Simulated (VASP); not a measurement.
OSZICAR of a VASP run on SrTiO$_{3}$ (cubic perovskite):

**OSZICAR**
```
       N       E                     dE             d eps       ncg     rms          rms(c)
DAV:   1     0.504597938828E+03    0.50460E+03   -0.24538E+04   960   0.217E+03
DAV:   2     0.381335958703E+01   -0.50078E+03   -0.49263E+03  1136   0.558E+02
DAV:   3    -0.480657158347E+02   -0.51879E+02   -0.50912E+02  1368   0.164E+02
DAV:   4    -0.505085193238E+02   -0.24428E+01   -0.24416E+01  1384   0.327E+01
DAV:   5    -0.505634385706E+02   -0.54919E-01   -0.54916E-01  1336   0.429E+00    0.344E+01
DAV:   6    -0.413410272680E+02    0.92224E+01   -0.54601E+01  1344   0.791E+01    0.212E+01
DAV:   7    -0.414466849666E+02   -0.10566E+00   -0.58265E+00  1240   0.200E+01    0.135E+01
DAV:   8    -0.414815356411E+02   -0.34851E-01   -0.11199E+00  1312   0.127E+01    0.303E+00
DAV:   9    -0.414365932855E+02    0.44942E-01   -0.22166E-01  1232   0.576E+00    0.741E-01
DAV:  10    -0.414399938708E+02   -0.34006E-02   -0.10202E-01  1336   0.279E+00    0.549E-01
DAV:  11    -0.414362630031E+02    0.37309E-02   -0.35506E-02  1048   0.133E+00    0.163E-01
DAV:  12    -0.414362210924E+02    0.41911E-04   -0.15750E-03  1296   0.428E-01    0.696E-02
DAV:  13    -0.414362337870E+02   -0.12695E-04   -0.38018E-04  1424   0.178E-01    0.240E-02
DAV:  14    -0.414362394799E+02   -0.56929E-05   -0.67225E-05  1288   0.922E-02    0.648E-03
DAV:  15    -0.414362387089E+02    0.77105E-06   -0.79196E-06  1208   0.379E-02
   1 F= -.31654727E+02 E0= -.31654727E+02  d E =-.316547E+02
```

Which electronic solver shows in the log?

It is blocked Davidson (ALGO = Normal, or the opening steps of other solvers). The INCAR had ALGO = Normal.

Can the final energy be trusted as converged?

The run converged. It stopped with EDIFF = 1E-6, NELM = 100, NSW = 40 and EDIFFG = -0.02 after 1 ionic step (PBEsol GGA, plane waves, VASP's PBE PAW potentials (set 64)).

The compound is SrTiO3 in the cubic perovskite structure, the ideal cubic form; at ambient pressure the compound distorts only at low temperature. It was relaxed first under an external pressure of 30 GPa, and this run keeps that pressure (PSTRESS = 300). F and E0 in the last line are therefore enthalpies, E + pV, and lie well above the energy in the last DAV line; the gap between them is no sign of poor convergence.
